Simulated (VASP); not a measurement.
All values below come from PBE GGA with D4 dispersion, VASP's PBE PAW potentials (set 64) (plane waves; VASP).

VASP input:

### KPOINTS
```
Automatic
0
Gamma
15 15 15
0 0 0
```

### POSCAR
```
TiN
1
    0.0000000000     2.1071895244     2.1071895244
    2.1071895244     0.0000000000     2.1071895244
    2.1071895244     2.1071895244     0.0000000000
Ti N
1 1
Direct
  0.0000000000   0.0000000000   0.0000000000
  0.5000000000   0.5000000000   0.5000000000
```

### INCAR
```
ALGO=Normal
EDIFF=1E-7
ENCUT=520
GGA=PE
ISIF=2
ISMEAR=1
IVDW=13
LASPH=.TRUE.
LCHARG=.FALSE.
LMAXMIX=4
LREAL=.FALSE.
LWAVE=.FALSE.
NELM=100
PREC=Accurate
SIGMA=0.1
SYSTEM=TiN
```

POTCAR, in this order: Ti_sv N (PBE.64 set). Program: vasp_std.

The run wrote:

**OSZICAR**
```
       N       E                     dE             d eps       ncg     rms          rms(c)
DAV:   1     0.140557687911E+03    0.14056E+03   -0.89352E+03  2884   0.169E+03
DAV:   2    -0.122809847402E+02   -0.15284E+03   -0.14664E+03  3024   0.420E+02
DAV:   3    -0.241884417918E+02   -0.11907E+02   -0.11541E+02  3536   0.115E+02
DAV:   4    -0.247570719635E+02   -0.56863E+00   -0.56787E+00  4024   0.241E+01
DAV:   5    -0.247728974943E+02   -0.15826E-01   -0.15823E-01  3688   0.344E+00    0.189E+01
DAV:   6    -0.199112693942E+02    0.48616E+01   -0.31166E+01  3504   0.719E+01    0.669E+00
DAV:   7    -0.196531062060E+02    0.25816E+00   -0.32121E+00  3400   0.233E+01    0.504E+00
DAV:   8    -0.197002982798E+02   -0.47192E-01   -0.90993E-01  3136   0.139E+01    0.333E+00
DAV:   9    -0.196317668855E+02    0.68531E-01   -0.17915E-01  3136   0.668E+00    0.112E+00
DAV:  10    -0.196279501229E+02    0.38168E-02   -0.69905E-02  3144   0.401E+00    0.545E-01
DAV:  11    -0.196264209930E+02    0.15291E-02   -0.71926E-03  3252   0.126E+00    0.126E-01
DAV:  12    -0.196263352885E+02    0.85704E-04   -0.83621E-04  3996   0.451E-01    0.332E-02
DAV:  13    -0.196263335127E+02    0.17758E-05   -0.91817E-05  3632   0.137E-01    0.110E-02
DAV:  14    -0.196263333651E+02    0.14752E-06   -0.43541E-06  3260   0.265E-02    0.190E-03
DAV:  15    -0.196263333708E+02   -0.56543E-08   -0.46142E-07  3508   0.875E-03
   1 F= -.20280720E+02 E0= -.20280818E+02  d E =0.292391E-03
```

**OUTCAR**
```
------------------------ aborting loop because EDIFF is reached ----------------------------------------
  Edisp (eV):   -0.65439
  FORCE on cell =-STRESS in cart. coord.  units (eV):
  Direction    XX          YY          ZZ          XY          YZ          ZX
  --------------------------------------------------------------------------------------
  Total      -0.00597    -0.00597    -0.00597     0.00000    -0.00000     0.00000
  in kB      -0.51154    -0.51154    -0.51154     0.00000    -0.00000     0.00000
  external pressure =       -0.51 kB  Pullay stress =        0.00 kB
  volume of cell :       18.71
      direct lattice vectors                 reciprocal lattice vectors
     0.000000000  2.107189524  2.107189524    -0.237282880  0.237282880  0.237282880
     2.107189524  0.000000000  2.107189524     0.237282880 -0.237282880  0.237282880
     2.107189524  2.107189524  0.000000000     0.237282880  0.237282880 -0.237282880
 POSITION                                       TOTAL-FORCE (eV/Angst)
 -----------------------------------------------------------------------------------
      0.00000      0.00000      0.00000         0.000000      0.000000     -0.000000
      2.10719      2.10719      2.10719        -0.000000     -0.000000      0.000000
 -----------------------------------------------------------------------------------
    total drift:                                0.000000     -0.000000     -0.000000
  FREE ENERGIE OF THE ION-ELECTRON SYSTEM (eV)
  ---------------------------------------------------
  free  energy   TOTEN  =       -20.2807202619 eV

  energy  without entropy=      -20.2810126532  energy(sigma->0) =      -20.28081773
```
(Selected blocks of OUTCAR.)

The compound is TiN in the rock salt structure. It was relaxed first. The electron count is odd and the run is not spin-polarised, which forces a metal.
